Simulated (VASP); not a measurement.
Computed with HSE06 screened hybrid, VASP's PBE PAW potentials (set 64) (plane waves; VASP).

VASP ran on this input.

File POSCAR:
```
Ga31As31
1
   11.5222104216     0.0000000000     0.0000000000
    0.0000000000    11.5222104216     0.0000000000
    0.0000000000     0.0000000000    11.5222104216
Ga As
31 31
Direct
  0.4988174615   0.0013301445   0.0016034077
  0.7483489783   0.2517955586   0.9980349704
  0.7482947677   0.9979498411   0.2518467993
  0.0006958625   0.9993387316   0.9993108339
  0.2513103099   0.2495826725   0.0013805181
  0.5001837564   0.4998665840   0.9981856154
  0.7505647297   0.7486288508   0.0012559074
  0.2513621631   0.0013939470   0.2497586484
  0.5032326552   0.2539776841   0.2539413553
  0.7461621122   0.4968504794   0.2539331950
  0.5001610534   0.9981637772   0.4998853741
  0.7461136789   0.2539124725   0.4968270198
  0.7505485081   0.0012562520   0.7485899148
  0.9984159207   0.5012989026   0.0013575099
  0.2511953147   0.7486646205   0.9981290099
  0.0021870920   0.2517536509   0.2518862429
  0.2542960091   0.5075371409   0.2557408775
  0.4924604204   0.7455497844   0.2557923460
  0.9986019799   0.0011381333   0.5011984126
  0.2543078710   0.2558368631   0.5076377356
  0.7438463269   0.7456906300   0.5076282837
  0.2512543102   0.9979324822   0.7485347595
  0.4923749693   0.2556690251   0.7458946103
  0.7438771060   0.5075850420   0.7456894395
  0.9984897262   0.7485930213   0.2498272087
  0.0018700901   0.4999123329   0.4998946087
  0.2556742473   0.7443434189   0.4930660911
  0.9985162867   0.2497639953   0.7485639767
  0.2554979340   0.4930438585   0.7446590652
  0.5068526329   0.7445597301   0.7446428787
  0.0021519600   0.7485600316   0.7485251207
  0.6255062834   0.1268014974   0.1268689555
  0.8733487148   0.3745674623   0.1268644076
  0.8733481745   0.1266753640   0.3746474752
  0.1252974272   0.1253947478   0.1254754857
  0.3754725222   0.3779778078   0.1279618314
  0.6221346155   0.6245352402   0.1279250991
  0.8746042043   0.8747395114   0.1254555915
  0.3755095888   0.1280457848   0.3780477671
  0.8719265567   0.6244888180   0.3781954145
  0.6220699287   0.1279314672   0.6246045964
  0.8719523171   0.3781683177   0.6244698990
  0.8746082524   0.1254482571   0.8747247166
  0.1248318609   0.6249359715   0.1248405658
  0.3750117194   0.8749915329   0.1249078806
  0.1279102325   0.3754882159   0.3755199924
  0.3878388160   0.6120965629   0.3862901390
  0.6244901696   0.8721658951   0.3754094810
  0.1248583605   0.1247896540   0.6248913754
  0.3877027434   0.3862467349   0.6125730799
  0.6133288108   0.6122813121   0.6123175444
  0.8752153139   0.8748598839   0.6248943638
  0.3749573001   0.1245887775   0.8751383302
  0.6245423127   0.3753618583   0.8722934547
  0.8751978752   0.6249150663   0.8748714835
  0.1241234190   0.8758610305   0.3754971084
  0.1280319476   0.6243970763   0.6244661427
  0.3755037811   0.8721740270   0.6244691870
  0.1239062972   0.3754626927   0.8761005968
  0.3754007889   0.6246027158   0.8724296422
  0.6245878951   0.8760050619   0.8760575531
  0.1255515365   0.8743739959   0.8743841024
```

KPOINTS:
```
Automatic mesh
0
Gamma
1 1 1
0 0 0
```

### INCAR
```
NELMIN=4
NELECT=251.0
LWAVE=.False.
ISIF=0
ENCUT=400   ! plane-wave cut-off (eV)
HFSCREEN=0.2
SYSTEM=Ga31As31
LHFCALC=.True.
ISMEAR=0   ! Gaussian
GGA=PE
AEXX=0.25
LCHARG=.False.
PRECFOCK=Fast
LASPH=.True.
NUPDOWN=1
SIGMA=0.05   ! width (eV)
ALGO=Normal
NELM=50
LORBIT=10
MAGMOM=62*0.0161
ISPIN=2
EDIFF=1E-5
ISYM=0
PREC=Normal
LMAXMIX=4
LREAL=Auto   ! projection in real space or not
```

POTCAR, in this order: Ga As (PBE.64 set). Program: vasp_gam. Read from the step before: WAVECAR.

Output of the run:

### OSZICAR
```
       N       E                     dE             d eps       ncg     rms          rms(c)
DAV:   1    -0.291430854782E+03   -0.29143E+03   -0.21108E+01   636   0.124E+01    0.132E+01
DAV:   2    -0.291563147577E+03   -0.13229E+00   -0.63567E-01   678   0.139E+00    0.873E+00
DAV:   3    -0.291503742180E+03    0.59405E-01   -0.50526E-02   711   0.405E-01    0.515E+00
DAV:   4    -0.291483816452E+03    0.19926E-01   -0.22218E-02   726   0.241E-01    0.291E+00
DAV:   5    -0.291477517108E+03    0.62993E-02   -0.46361E-03   675   0.110E-01    0.164E+00
DAV:   6    -0.291475194598E+03    0.23225E-02   -0.11916E-03   702   0.617E-02    0.916E-01
DAV:   7    -0.291474426934E+03    0.76766E-03   -0.46249E-04   681   0.381E-02    0.502E-01
DAV:   8    -0.291474190210E+03    0.23672E-03   -0.12820E-04   693   0.214E-02    0.274E-01
DAV:   9    -0.291474121451E+03    0.68758E-04   -0.39709E-05   576   0.130E-02    0.148E-01
DAV:  10    -0.291474106569E+03    0.14882E-04   -0.16031E-05   402   0.849E-03    0.806E-02
DAV:  11    -0.291474106575E+03   -0.54470E-08   -0.62979E-06   360   0.523E-03
   1 F= -.29147411E+03 E0= -.29147411E+03  d E =-.481759E-11  mag=     1.0000
```

### OUTCAR
```
------------------------ aborting loop because EDIFF is reached ----------------------------------------
  volume of cell :     1529.70
      direct lattice vectors                 reciprocal lattice vectors
    11.522210422  0.000000000  0.000000000     0.086788903  0.000000000  0.000000000
     0.000000000 11.522210422  0.000000000     0.000000000  0.086788903  0.000000000
     0.000000000  0.000000000 11.522210422     0.000000000  0.000000000  0.086788903
  FREE ENERGIE OF THE ION-ELECTRON SYSTEM (eV)
  ---------------------------------------------------
  free  energy   TOTEN  =      -291.4741065746 eV

  energy  without entropy=     -291.4741065746  energy(sigma->0) =     -291.47410657

  exchange ACFDT corr.  =         0.00000000  see jH, gK, PRB 81, 115126

 total charge

# of ion       s       p       d       tot
------------------------------------------
    1        1.107   1.180   0.137   2.424
    2        1.109   1.182   0.135   2.426
    3        1.109   1.182   0.135   2.426
    4        1.118   1.170   0.133   2.421
    5        1.109   1.167   0.132   2.407
    6        1.116   1.184   0.135   2.434
    7        1.109   1.167   0.132   2.408
    8        1.109   1.167   0.132   2.407
    9        1.154   0.980   0.096   2.229
   10        1.154   0.980   0.096   2.230
   11        1.116   1.184   0.135   2.434
   12        1.154   0.979   0.096   2.229
   13        1.108   1.166   0.132   2.407
   14        1.107   1.181   0.137   2.426
   15        1.108   1.180   0.135   2.423
   16        1.109   1.182   0.135   2.426
   17        1.112   1.174   0.134   2.420
   18        1.112   1.174   0.134   2.420
   19        1.107   1.181   0.137   2.426
   20        1.112   1.174   0.134   2.420
   21        1.112   1.174   0.134   2.420
   22        1.108   1.179   0.135   2.422
   23        1.112   1.174   0.134   2.420
   24        1.112   1.174   0.134   2.419
   25        1.108   1.166   0.132   2.407
   26        1.116   1.184   0.135   2.435
   27        1.109   1.154   0.130   2.393
   28        1.108   1.166   0.132   2.407
   29        1.109   1.154   0.130   2.393
   30        1.109   1.154   0.130   2.392
   31        1.108   1.179   0.135   2.422
   32        1.228   1.611   0.026   2.865
   33        1.227   1.612   0.026   2.865
   34        1.227   1.611   0.026   2.865
   35        1.226   1.626   0.026   2.878
   36        1.232   1.599   0.026   2.857
   37        1.232   1.599   0.026   2.857
   38        1.226   1.626   0.026   2.878
   39        1.232   1.599   0.026   2.857
   40        1.232   1.599   0.026   2.857
   41        1.232   1.599   0.026   2.856
   42        1.232   1.599   0.026   2.857
   43        1.226   1.626   0.026   2.878
   44        1.223   1.625   0.026   2.873
   45        1.223   1.625   0.026   2.873
   46        1.233   1.619   0.025   2.878
   47        1.278   1.526   0.026   2.830
   48        1.233   1.619   0.025   2.878
   49        1.223   1.625   0.026   2.873
   50        1.278   1.527   0.026   2.830
   51        1.278   1.526   0.026   2.830
   52        1.223   1.625   0.026   2.874
   53        1.223   1.625   0.026   2.873
   54        1.233   1.619   0.025   2.878
   55        1.223   1.625   0.026   2.874
   56        1.235   1.596   0.025   2.856
   57        1.226   1.619   0.025   2.871
   58        1.226   1.619   0.025   2.871
   59        1.235   1.596   0.025   2.856
   60        1.226   1.619   0.025   2.870
   61        1.235   1.596   0.025   2.856
   62        1.233   1.624   0.026   2.883
--------------------------------------------------
tot         72.785  85.554   4.828 163.167

 magnetization (x)

# of ion       s       p       d       tot
------------------------------------------
    1       -0.000   0.000   0.000   0.000
    2        0.025   0.001  -0.000   0.026
    3        0.025   0.001  -0.000   0.026
    4        0.034   0.002  -0.000   0.035
    5        0.003   0.001   0.000   0.003
    6        0.036   0.002  -0.000   0.038
    7        0.003   0.001   0.000   0.003
    8        0.003   0.001   0.000   0.004
    9        0.001   0.010   0.000   0.010
   10        0.001   0.010   0.000   0.010
   11        0.036   0.002  -0.000   0.038
   12        0.001   0.010   0.000   0.010
   13        0.003   0.001   0.000   0.004
   14       -0.000   0.000   0.000   0.000
   15        0.019   0.001  -0.000   0.020
   16        0.025   0.001  -0.000   0.026
   17        0.020   0.003  -0.000   0.022
   18        0.020   0.003  -0.000   0.022
   19       -0.000   0.000   0.000   0.000
   20        0.020   0.003  -0.000   0.022
   21        0.020   0.003  -0.000   0.022
   22        0.019   0.001  -0.000   0.020
   23        0.020   0.003  -0.000   0.022
...
```
(Selected blocks of OUTCAR.)

The cell is charged, with a uniform compensating background. The supercell is sampled at Γ alone, which is coarse: total energies, pressure and levels can be off, energies of defects by several tenths of an eV.

The cell is a supercell with a defect, built from GaAs (zinc blende): vac_Ga-vac_As (neighbouring Ga and As vacancies), charge -3. The unpaired electron is spread over the whole cell, mostly in s states, with little at the vacancies' neighbours: it sits in a state like the host's conduction band, not in a level bound to the defect, so the energy isn't that of a localised -3 state. The cell's shape comes from a PBE relaxation.
